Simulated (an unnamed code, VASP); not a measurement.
## Te2Pt: VASP beside the unnamed code

Wanted: the spread between two codes on one cell, functional and k mesh. The cell is taken from a series of runs on this material, whose earlier steps may have relaxed, scaled, displaced or heated it; both programs get it as it stands.

Program: the unnamed code. Level of theory: plane waves, with VASP 6.6.1 beside it; LDA. Results are calculated unless marked as measured.

**1. Set-up**

The cell holds 3 atoms: 1 Pt and 2 Te. Cell: a = 3.898 Å, b = 3.898 Å, c = 30.424 Å, α = 90.0°, β = 90.0°, γ = 120.0°. Vacuum lies along c.

As a file:

```cif
data_structure
_symmetry_space_group_name_H-M 'P 1'
_symmetry_Int_Tables_number 1
_cell_length_a 3.8981
_cell_length_b 3.8981
_cell_length_c 30.4240
_cell_angle_alpha 90.000
_cell_angle_beta 90.000
_cell_angle_gamma 120.000
_cell_volume 400.37
loop_
_atom_site_label
_atom_site_type_symbol
_atom_site_fract_x
_atom_site_fract_y
_atom_site_fract_z
_atom_site_occupancy
Pt1 Pt 0.00000 0.00000 0.32869 1
Te2 Te 0.33333 0.66667 0.37456 1
Te3 Te 0.66667 0.33333 0.28282 1
```

**2. The unnamed code: zone-centre phonons, LDA, pair 1**

The unnamed code runs on its PAW soft_1 files.

Second derivatives magnify differences that forces hide, and they need a tight electronic threshold.

input.yaml

```yaml
crystal:
  lattice:
    - [3.8981241965, 0.0, 0.0]
    - [-1.9490620982, 3.3758745813, 0.0]
    - [0.0, 0.0, 30.424]
  atoms:
    - { symbol: Pt, position: [0.0, 0.0, 0.328687878] }
    - { symbol: Te, position: [0.3333333333, 0.6666666667, 0.3745554288] }
    - { symbol: Te, position: [0.6666666667, 0.3333333333, 0.2828203272] }
  periodic: [true, true, false]
kpoints:
  mp_grid: { grid: [9, 9, 1] }
hamiltonian:
  xc: lda
  pseudopotentials: { kind: paw, paw: { folder: soft_1 }, xc_functional: pbe }
scf:
  occupations: { method: fixed }
output:
  eigenvalues: true
phonons:
  method: dfpt
```

On the command line:

```bash
$ dft run input.yaml --threads 4 --pin off --max-ram 16384MiB --backend cpu --events-out ev --progress --plain --runs-dir out
```

Numbers of over 12 decimals in the logs are rounded to 6 here.

The log of the run:

```text
Warning: crystal.symmetry: narrowed to the stabiliser of the run's FFT grids — unitary ops 12 → 6. A phonons.method: dfpt run fills in the rows of the dynamical matrix that it does not solve by its symmetry operations, which is exact only for operations that map its FFT grids onto themselves: filled in by any other, the frequencies could depend on the order in which like atoms are typed, or, by more than the grids' own error, on where the crystal sits among the grids' points. Excluded: 6 operations. The run can therefore solve more perturbations, solve them on more k-points, or both, and cost more. [rest of the remark cut]
Engine: dft, aarch64-unknown-linux-gnu
Pseudopotentials: kind: paw
Pseudopotential: Pt, paw, valence charge 18, recommended cutoff 420 eV (normal), soft_1/Pt.paw
Pseudopotential: Te, paw, valence charge 16, recommended cutoff 420 eV (normal), soft_1/Te.paw
Functional definition: SPW92
  exchange = slater_x
  correlation = pw_c
Crystal: 3 atoms, lattice volume = 400.367 Å³
Basis set: ecut = 420 eV, 7937 PW (Γ), exchange–correlation on 54×54×432 points (8 copies of the dense FFT grid, shifted against one another)
Bands: 30, of which v1, the nominal top of the filled ones, is band 25 counted from 1 (24 counted from 0)
Symmetry: 12 space group operations
k-points: 25 of 81 (irreducible under 2 space group operations, time reversal used)
Non-local potential: Pt, projectors of the file, l = 0: 3, l = 1: 2, l = 2: 2, l = 3: 1
Non-local potential: Te, projectors of the file, l = 0: 2, l = 1: 2, l = 2: 2, l = 3: 1
PAW form: soft (Blöchl's): semilocal exchange-correlation on the pseudo side does not see the compensation charge
PAW frozen core: Pt, regenerated for the run's functional, and the local potential with it (the file was generated under x = pbe(κ = 0.804, μ = 0.219515), c = pbe(β = 0.066725))
PAW frozen core: Te, regenerated for the run's functional, and the local potential with it (the file was generated under x = pbe(κ = 0.804, μ = 0.219515), c = pbe(β = 0.066725))
PAW one-centre angular grid: Pt, 590 points (default); XC on 64 Gauss nodes
PAW one-centre angular grid: Te, 590 points (default); XC on 64 Gauss nodes
Initial density: superposition of atomic densities (neutral atoms: chi_scale 0, normalization atom)
Initial wavefunctions: pseudopotential atomic-orbital guess
Functional: x = slater, c = lda
SCF iter   1: F=—  HF=-25902.242084 eV  |F-HF|=—  |Δ(HF+E_count)|=         —  Δρ=2.59e-2  dr2=2.45e0  ethr=3.10e-3  ⟨swp⟩=7.1  Hψ=3631  notcnv=0  defer=72
preconditioner: auto → Resta (q_TF=auto, 1.929 Å⁻¹)  ε∞=2.0  [insulator: Δε(μ)=0.999 eV  Ē_g=8.703 eV  n_scr=48 (ndim 8)  ℏωp=8.7 eV  f_vac=0.771  ε∞_Penn≈2.0  vacuum switching on, ρ_ref=5.5e-3 e/Å³]
SCF iter   2: F=—  HF=-25901.982624 eV  |F-HF|=—  |Δ(HF+E_count)|=   2.59e-1  Δρ=1.38e-2  dr2=1.67e0  ethr=3.10e-3  ⟨swp⟩=4.0  Hψ=1959  notcnv=0  defer=75
SCF iter   3: F=—  HF=-25901.684979 eV  |F-HF|=—  |Δ(HF+E_count)|=   2.98e-1  Δρ=6.80e-3  dr2=9.20e-2  ethr=3.10e-3  ⟨swp⟩=3.2  Hψ=1390  notcnv=0  defer=74
SCF iter   4: F=—  HF=-25901.658196 eV  |F-HF|=—  |Δ(HF+E_count)|=   2.68e-2  Δρ=1.16e-3  dr2=2.75e-3  ethr=1.84e-4  ⟨swp⟩=3.3  Hψ=1367  notcnv=0  defer=75
SCF iter   5: F=—  HF=-25901.657881 eV  |F-HF|=—  |Δ(HF+E_count)|=   3.16e-4  Δρ=2.45e-4  dr2=1.72e-4  ethr=5.51e-6  ⟨swp⟩=3.3  Hψ=1648  notcnv=0  defer=75
SCF iter   6: F=—  HF=-25901.657869 eV  |F-HF|=—  |Δ(HF+E_count)|=   1.18e-5  Δρ=5.92e-5  dr2=2.29e-5  ethr=3.45e-7  ⟨swp⟩=4.2  Hψ=1899  notcnv=0  defer=75
SCF iter   7: F=—  HF=-25901.657871 eV  |F-HF|=—  |Δ(HF+E_count)|=   2.09e-6  Δρ=9.84e-6  dr2=5.47e-7  ethr=4.57e-8  ⟨swp⟩=3.0  Hψ=1389  notcnv=0  defer=75
SCF iter   8: F=—  HF=-25901.657979 eV  |F-HF|=—  |Δ(HF+E_count)|=   1.08e-4  Δρ=1.90e-6  dr2=1.60e-8  ethr=1.09e-9  ⟨swp⟩=3.6  Hψ=1762  notcnv=0  defer=74
SCF iter   9: F=—  HF=-25901.657979 eV  |F-HF|=—  |Δ(HF+E_count)|=   4.17e-9  Δρ=4.86e-7  dr2=1.28e-9  ethr=3.19e-11  ⟨swp⟩=3.6  Hψ=1635  notcnv=0  defer=74
SCF iter  10: F=-25901.657979 eV  HF=-25901.657979 eV  |F-HF|=2.80e-10  |Δ(HF+E_count)|=   1.78e-9  Δρ=6.88e-8  dr2=2.50e-11  ethr=1.00e-12  ⟨swp⟩=28.2  Hψ=8998  notcnv=0
SCF 1 converged in 10 iterations: F = -25901.657979 eV  dr2 = 2.50e-11
  greatest PAW one-centre occupation: 1.000 electrons in one spin orbital (limit 2), on the Pt atom at site 0 (counted from 0), in its partial waves of l = 0
DFPT response loops at Γ: preconditioner auto → none (the input reference at scf.mixing.eps_inf says where Resta's filter doesn't serve); β = 0.50; Broyden in place of MSR1
SCF converged after 10 iterations
Free energy (F): -25901.657979 eV
Harris-Foulkes:  -25901.657979 eV  (|F-HF|=2.80e-10)
Internal energy: -25901.657979 eV  (E = F + TS)
E sigma→0 (E₀):  -25901.657979 eV
Fermi energy:    -4.805096 eV
--- Per-component energies (eV) ---
  E_band       = -1609.221176
  E_kinetic    = 946.887869
  E_local      = -111640.420464  (includes V_loc(G=0)·N_el)
  E_nonlocal   = 353.626818
  E_hartree    = 55165.349329
  E_xc         = -476.194052
  E_vxc        = -477.807144  (∫ρ·V_xc dr)
  E_paw        = -18245.262100  (= ΣΔE_a)
  E_vpaw       = -1122.208060  (= ΣTr[D̂ρ^β])
  E_aug_tail   = 0.001228  (compensation charges beyond the density's cutoff)
  E_ewald      = 47992.532199
  E_core_change = 1.821192  (= ΣΔE_core)
  E_smearing   = -0.000000  (= −TS)
  E_closure    = -0.000000  (closes the sum)
  Σ components = -25901.657979   (vs F -25901.657979, Δ=0.00e0)
--- Band table (eV; the first three rows and the last of 25) ---
  k-point 0: bands = [... 21 lower, -7.0113, -5.7846, -4.8051, -4.8051, -2.3300, -2.3300, -1.0274 (-1.0276°), -0.8343, ... 1 higher]
  k-point 1: bands = [... 21 lower, -7.2383, -5.5698, -5.2808, -4.9276, -3.2855, -2.5539, -0.6776 (-0.6781°), -0.4437, ... 1 higher]
  k-point 2: bands = [... 21 lower, -7.7380, -6.0385, -5.4058, -5.3889, -4.1717, -2.7774, -0.6894 (-0.6894°), -0.0855, ... 1 higher]
  k-point 24: bands = [... 21 lower, -7.9810, -7.1466, -6.8687, -5.7105, -4.2558, -3.2104, -0.2466, 0.2441, ... 1 higher]
  ° read free of the cell's end (the report's vacuum.weakly_bound_levels)
--- Phonons (Γ-DFPT): 6 representative perturbations + reference, on 25 of 81 k-points (Σ response iterations 25) ---
  ASR residual: 1.120e-4 → 0.000e0 eV/Å²; symmetrization residual: 5.674e-5 eV/Å²
  The last average, over the group as it would stand without the narrowing to the FFT grids, took up to 7.774e-6 eV/Å² of the zone centre's force constants
  ASR residual per site (eV/Å²): 1.12e-4 2.77e-5 4.28e-5
  Γ frequencies (cm⁻¹): 0.00 0.00 0.00 135.05 135.05 160.50 187.53 189.93 189.93
  non-analytic LO–TO correction: not included (Born effective charges unavailable; polar crystals: no LO–TO splitting at Γ)
```

Wall time 60 s (4 threads of Arm Neoverse V2, shared host); peak memory 1.3 GiB.

(Continued in part 2 of 3.)

[Lines on the potential files, build, host, timing and source positions are cut from VASP's logs without a mark.]

[Logs are printed without paths, hosts, clocks, repeated set-up lines and the standing remarks that a program may print on its own settings, such as how far it seeks lower states.]

[Hosts, paths, dates, database ids (printed as entryN), source tags and the programs' standing remarks are cut or masked in the printed files.]

[VASP runs that did not converge can be left out without a line of their own.]
